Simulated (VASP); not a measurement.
# BaSi6 (Pm-3m) in VASP: single point with r2SCAN

Aim: the single point of BaSi6 with r2SCAN.

Program: VASP 6.6.1. These are calculated values, not measurements. Logs are shortened: lines on timing, memory, paths and dates and some standing lists are left out, and cuts for length are marked.

## 1. The cell of the first run

It takes space group Pm-3m (No. 221, cubic). Conventional cell: a = 5.058 Å, b = 5.058 Å, c = 5.058 Å, α = 90.00°, β = 90.00°, γ = 90.00°. Ba (site symmetry m-3m) has 24 Si at 3.71 Å and 6 Ba at 5.06 Å within 5.1 Å. Within 2.6 Å of Si (site symmetry 4mm) lie 5 Si at 1.96 to 2.19 Å.

## 2. Single point, r2SCAN

POSCAR reads:

```
BaSi6
1.0
    5.0584380000      0.0000000000      0.0000000000
    0.0000000000      5.0584380000      0.0000000000
    0.0000000000      0.0000000000      5.0584380000
Ba Si
1 6
Direct
    0.0000000000      0.0000000000      0.0000000000
    0.1939087970      0.5000000000      0.5000000000
    0.5000000000      0.1939087970      0.5000000000
    0.8060912030      0.5000000000      0.5000000000
    0.5000000000      0.8060912030      0.5000000000
    0.5000000000      0.5000000000      0.1939087970
    0.5000000000      0.5000000000      0.8060912030
```

INCAR.step1 reads:

```
PREC = Accurate
ENCUT = 550
ISMEAR = -1
SIGMA = 0.1
LREAL = F
LASPH = T
NELM = 120
NBANDS = 26
GGA = PE
ALGO = Normal
EDIFF = 1E-5
LWAVE = T
LCHARG = F
GGA_COMPAT = F
```

INCAR.step2 reads:

```
PREC = Accurate
ENCUT = 550
EDIFF = 1E-6
ISMEAR = -1
SIGMA = 0.1
LREAL = F
LASPH = T
NELM = 120
ALGO = Normal
ISIF = 2
LWAVE = F
LCHARG = F
METAGGA = R2SCAN
LMIXTAU = T
NBANDS = 26
ISTART = 1
GGA_COMPAT = F
```

KPOINTS reads:

```
regular mesh
0
Gamma
  7 7 7
```

Potentials or basis: VASP PAW PBE potentials, release 64 (Ba_sv, Si).

The run is started by

```
> cat potpaw_PBE.64/Ba_sv/POTCAR potpaw_PBE.64/Si/POTCAR > POTCAR
> cp INCAR.step1 INCAR
> mpirun -np 1 vasp_std > vasp.out
> cp INCAR.step2 INCAR
> mpirun -np 1 vasp_std > vasp.out
```

OUTCAR:

```text
PREC = Accurate
   ENCUT = 550
   EDIFF = 1E-6
   ISMEAR = -1
   LREAL = F
   LASPH = T
   NELM = 120
   ISIF = 2
   METAGGA = R2SCAN
   ISTART = 1

 ion  position               nearest neighbor table
   1  0.000  0.000  0.000-   2 3.71   3 3.71   4 3.71   5 3.71   2 3.71   3 3.71   4 3.71   5 3.71
                             2 3.71   4 3.71   2 3.71   4 3.71   3 3.71   5 3.71   3 3.71   5 3.71
   2  0.194  0.500  0.500-   4 1.96   3 2.19   5 2.19   6 2.19   7 2.19   4 3.10   1 3.71   1 3.71
                             1 3.71   1 3.71
   3  0.500  0.194  0.500-   5 1.96   4 2.19   2 2.19   6 2.19   7 2.19   5 3.10   1 3.71   1 3.71
                             1 3.71   1 3.71
   4  0.806  0.500  0.500-   2 1.96   3 2.19   5 2.19   6 2.19   7 2.19   2 3.10   1 3.71   1 3.71
                             1 3.71   1 3.71
   5  0.500  0.806  0.500-   3 1.96   2 2.19   4 2.19   6 2.19   7 2.19   3 3.10   1 3.71   1 3.71
                             1 3.71   1 3.71
   6  0.500  0.500  0.194-   7 1.96   3 2.19   4 2.19   5 2.19   2 2.19   7 3.10   1 3.71   1 3.71
                             1 3.71   1 3.71
   7  0.500  0.500  0.806-   6 1.96   3 2.19   4 2.19   5 2.19   2 2.19   6 3.10   1 3.71   1 3.71
                             1 3.71   1 3.71

  LATTYP: Found a simple cubic cell.
 ALAT       =     5.0584380000

  Lattice vectors:

 A1 = (   5.0584380000,   0.0000000000,   0.0000000000)
 A2 = (   0.0000000000,   5.0584380000,   0.0000000000)
 A3 = (   0.0000000000,   0.0000000000,   5.0584380000)

Analysis of symmetry for initial positions (statically):
=====================================================================
 Subroutine PRICEL returns:
 Original cell was already a primitive cell.

 Routine SETGRP: Setting up the symmetry group for a
 simple cubic supercell.

 Subroutine GETGRP returns: Found 48 space group operations
 (whereof 48 operations were pure point group operations)
 out of a pool of 48 trial point group operations.

The static configuration has the point symmetry O_h .

Analysis of symmetry for dynamics (positions and initial velocities):
=====================================================================
 Subroutine PRICEL returns:
 Original cell was already a primitive cell.

 Routine SETGRP: Setting up the symmetry group for a
 simple cubic supercell.

 Subroutine GETGRP returns: Found 48 space group operations
 (whereof 48 operations were pure point group operations)
 out of a pool of 48 trial point group operations.

The dynamic configuration has the point symmetry O_h .

 Subroutine INISYM returns: Found 48 space group operations
 (whereof 48 operations are pure point group operations),
 and found     1 'primitive' translations

----------------------------------------------------------------------------------------

                                     Primitive cell

  volume of cell :     129.4343

  direct lattice vectors                    reciprocal lattice vectors
     5.058438000  0.000000000  0.000000000     0.197689484  0.000000000  0.000000000
     0.000000000  5.058438000  0.000000000     0.000000000  0.197689484  0.000000000
     0.000000000  0.000000000  5.058438000     0.000000000  0.000000000  0.197689484

  length of vectors
     5.058438000  5.058438000  5.058438000     0.197689484  0.197689484  0.197689484

  position of ions in fractional coordinates (direct lattice)
     0.000000000  0.000000000  0.000000000
     0.193908797  0.500000000  0.500000000
     0.500000000  0.193908797  0.500000000
     0.806091203  0.500000000  0.500000000
     0.500000000  0.806091203  0.500000000
     0.500000000  0.500000000  0.193908797
     0.500000000  0.500000000  0.806091203

  ion indices of the primitive-cell ions
   primitive index   ion index
                 1           1
                 2           2
                 3           3
                 4           4
                 5           5
                 6           6
                 7           7

----------------------------------------------------------------------------------------

 KPOINTS: regular mesh

Automatic generation of k-mesh.
 Grid dimensions read from file:
 generate k-points for:    7    7    7

 Generating k-lattice:

  Cartesian coordinates                     Fractional coordinates (reciprocal lattice)
     0.028241355  0.000000000  0.000000000     0.142857143  0.000000000  0.000000000
     0.000000000  0.028241355  0.000000000     0.000000000  0.142857143  0.000000000
     0.000000000  0.000000000  0.028241355     0.000000000  0.000000000  0.142857143

  Length of vectors
     0.028241355  0.028241355  0.028241355

  Shift w.r.t. Gamma in fractional coordinates (k-lattice)
     0.000000000  0.000000000  0.000000000

 Subroutine IBZKPT returns following result:
 ===========================================

 Found     20 irreducible k-points:

 Following reciprocal coordinates:
            Coordinates               Weight
  0.000000  0.000000  0.000000      1.000000
  0.142857  0.000000  0.000000      6.000000
  0.285714  0.000000  0.000000      6.000000
  0.428571  0.000000  0.000000      6.000000
  0.142857  0.142857  0.000000     12.000000
  0.285714  0.142857  0.000000     24.000000
[... 12 lines left out ...]
  0.428571  0.428571  0.285714     24.000000
  0.428571  0.428571  0.428571      8.000000
   k-points           NKPTS =     20   k-points in BZ     NKDIM =     20   number of bands    NBANDS=     26
   number of dos      NEDOS =    301   number of ions     NIONS =      7
   total plane-waves  NPLWV =  64000
   dimension x,y,z NGX =    40 NGY =   40 NGZ =   40
   dimension x,y,z NGXF=    80 NGYF=   80 NGZF=   80
   ions per type =               1   6
   NGX,Y,Z   is equivalent  to a cutoff of  13.15, 13.15, 13.15 a.u.
   NGXF,Y,Z  is equivalent  to a cutoff of  26.29, 26.29, 26.29 a.u.
 SYSTEM =  unknown system
   PREC   = accura    normal or accurate (medium, high low for compatibility)
   ISTART =      1    job   : 0-new  1-cont  2-samecut
   ICHARG =      0    charge: 1-file 2-atom 10-const
   ISPIN  =      1    spin polarized calculation?
   LNONCOLLINEAR =      F non collinear calculations
   LSORBIT =      F    spin-orbit coupling
   LASPH  =      T    aspherical Exc in radial PAW
   ENCUT  =  550.0 eV  40.42 Ry    6.36 a.u.   9.67  9.67  9.67*2*pi/ulx,y,z
   NELM   =    120;   NELMIN=  2; NELMDL=  0     # of ELM steps
   EDIFF  = 0.1E-05   stopping-criterion for ELM
   LREAL  =      F    real-space projection
   EDIFFG = 0.1E-04   stopping-criterion for IOM
   NSW    =      0    number of steps for IOM
   IBRION =     -1    ionic relax: 0-MD 1-quasi-New 2-CG
   NFREE  =      0    steps in history (QN), initial steepest desc. (CG)
   ISIF   =      2    stress and relaxation
   ISYM   =      2    0-nonsym 1-usesym 2-fastsym
   POTIM  = 0.5000    time-step for ionic-motion
   TEBEG  =    0.0;   TEEND  =   0.0 temperature during run
   PSTRESS=    0.0 pullay stress
   NELECT =      34.0000    total number of electrons
   NUPDOWN=      -1.0000    fix difference up-down
   EMIN   =  10.00;   EMAX   =-10.00  energy-range for DOS
   EFERMI =   0.00;   METHOD = LEGACY
   ISMEAR =    -1;   SIGMA  =   0.10  broadening in eV -4-tet -1-fermi 0-gaus
   EFERMI_NEDOS =   21; number of points for ismear=-14 and -15
   IALGO  =     38    algorithm
   IMIX   =      4    mixing-type and parameters
     AMIX     =   0.40;   BMIX     =  1.00
     AMIX_MAG =   1.60;   BMIX_MAG =  1.00
  volume/ion in A,a.u.               =      18.49       124.78
  Fermi-wavevector in a.u.,A,eV,Ry     =   1.048459  1.981300 14.956420  1.099266
  Thomas-Fermi vector in A             =   2.183381
   LORBIT       =      0    0 simple, 1 ext, 2 COOP (PROOUT), +10 PAW based schemes
   METAGGA = R2SCAN    functional components
   LHFCALC =     F    Hartree Fock is set to
   AEXX    =    0.0000 exact exchange contribution
   IVDW    =     0    specifies the selected vdW correction
   LEPSILON=     F    determine dielectric tensor
   LRPA    =     F    only Hartree local field effects (RPA)
 non-spin polarized calculation
  energy-cutoff  :      550.00
  volume of cell :      129.43
 maximum number of plane-waves:      3815
 NGX is ok and might be reduce to    40
   NGX = 19   NGY = 19   NGZ = 19

 number of electron      33.9999999 magnetization

 Free energy of the ion-electron system (eV)
  ---------------------------------------------------
  ext. energy  EPLUGINS =         0.00000000
  ---------------------------------------------------
  free energy    TOTEN  =       -70.11824255 eV

  energy without entropy =      -70.01862612  energy(sigma->0) =      -70.06843433

 E-fermi :   7.8936     XC(G=0): -10.5315

 val. band max:        7.8900667694   @ k =   0.4286   0.2857   0.2857
 cond. band min:       7.9105565448   @ k =   0.1429   0.0000   0.0000
 fundamental gap:      0.0204897753
 Fermi energy:         7.8936139693

 k-point     1 :       0.0000    0.0000    0.0000
  band No.  band energies     occupation
      1     -21.8096      2.00000
      2      -9.0565      2.00000
      3      -6.6441      2.00000
      4      -6.6441      2.00000
      5      -6.6441      2.00000
      6      -1.8181      2.00000
[... 18 lines left out ...]
     25      11.1284      0.00000
     26      11.1284      0.00000

 k-point     2 :       0.1429    0.0000    0.0000
  band No.  band energies     occupation
      1     -21.8089      2.00000
      2      -9.0255      2.00000
      3      -6.6419      2.00000
      4      -6.6372      2.00000
      5      -6.6372      2.00000
      6      -2.8909      2.00000
[... 18 lines left out ...]
     25      11.5833      0.00000
[... 492 lines left out ...]
     25      11.3018      0.00000
     26      11.5754      0.00000

 k-point    20 :       0.4286    0.4286    0.4286
  band No.  band energies     occupation
      1     -21.7993      2.00000
      2      -8.2034      2.00000
      3      -6.7305      2.00000
      4      -6.7180      2.00000
      5      -6.7180      2.00000
      6      -4.1654      2.00000
[... 18 lines left out ...]
     25      11.3012      0.00000
     26      11.3012      0.00000

------------------------ aborting loop because EDIFF is reached ----------------------------------------

  FORCE on cell =-STRESS in cart. coord.  units (eV):
  Direction    XX          YY          ZZ          XY          YZ          ZX
  --------------------------------------------------------------------------------------
  -------------------------------------------------------------------------------------
  Total       31.8734879     31.8734879     31.8734879      0.0000000     -0.0000000      0.0000000
  in kB      394.5398538    394.5398538    394.5398538      0.0000000     -0.0000000      0.0000000
  external PRESSURE =     394.5398538 kB  Pullay stress =       0.0000000 kB

 VOLUME and BASIS-vectors are now :
 -----------------------------------------------------------------------------
  energy-cutoff  :      550.00
  volume of cell :      129.43
      direct lattice vectors                 reciprocal lattice vectors
     5.058438000  0.000000000  0.000000000     0.197689484  0.000000000  0.000000000
     0.000000000  5.058438000  0.000000000     0.000000000  0.197689484  0.000000000
     0.000000000  0.000000000  5.058438000     0.000000000  0.000000000  0.197689484

 POSITION                                       TOTAL-FORCE (eV/Angst)
 -----------------------------------------------------------------------------------
      0.00000      0.00000      0.00000         0.000000      0.000000      0.000000
      0.98088      2.52922      2.52922        -0.025224      0.000000      0.000000
      2.52922      0.98088      2.52922         0.000000     -0.025224      0.000000
      4.07756      2.52922      2.52922         0.025224      0.000000      0.000000
      2.52922      4.07756      2.52922         0.000000      0.025224      0.000000
      2.52922      2.52922      0.98088         0.000000      0.000000     -0.025224
      2.52922      2.52922      4.07756         0.000000      0.000000      0.025224
 -----------------------------------------------------------------------------------
    total drift:                               -0.000000     -0.000000      0.000000

  FREE ENERGIE OF THE ION-ELECTRON SYSTEM (eV)
  ---------------------------------------------------
  free  energy   TOTEN  =       -70.1182425468 eV

  energy  without entropy=      -70.0186261187  energy(sigma->0) =      -70.06843433
```

Run time: 4.1 min. Hardware: 1 thread of Intel Xeon 8259CL, shared host; peak memory 0.29 GiB.

Results:

- Free energy: -70.1182 eV
- Pressure: 39.5 GPa
- Largest force: 0.025 eV/Å
- Band gap on the k mesh: zero (bands 17 and 18 overlap by 1.87 eV)

Forces on the atoms (eV/Å):
```
Ba   0.000  0.000  0.000
Si  -0.025  0.000  0.000
Si   0.000 -0.025  0.000
Si   0.025  0.000  0.000
Si   0.000  0.025  0.000
Si   0.000  0.000 -0.025
Si   0.000  0.000  0.025
```

Caveat: the cell stands under pressure; the PAW data sets were made with another functional, which shifts forces and pressure a little; spin-orbit coupling is left out, which moves the levels of the heavy elements.

The gap in the log of VASP goes by the Fermi energy; the results here count the filled bands.